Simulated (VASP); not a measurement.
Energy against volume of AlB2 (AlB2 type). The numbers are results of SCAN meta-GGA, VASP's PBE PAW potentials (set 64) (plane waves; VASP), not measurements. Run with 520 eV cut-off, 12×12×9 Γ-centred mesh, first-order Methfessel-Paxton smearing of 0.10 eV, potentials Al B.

Shape and ions are relaxed at each volume.

```tsv
V (Å³/atom)	E (eV/atom)
7.967	-7.58528
8.221	-7.60041
8.476	-7.60532
8.730	-7.60136
```

### Question
Fit these four points and predict the energy of the run at 8.984 Å³/atom.

### Answer
A cubic in V^(−2/3), the third-order Birch-Murnaghan form, passes through the four points with V0 = 8.48 Å³/atom and B0 = 185 GPa, and gives -7.5898 eV/atom there. The run gave -7.5901 eV/atom, -0.4 meV/atom from the fit; all five points give B0 = 182 GPa.

The compound is AlB2 in the AlB2 type structure. It was relaxed first.
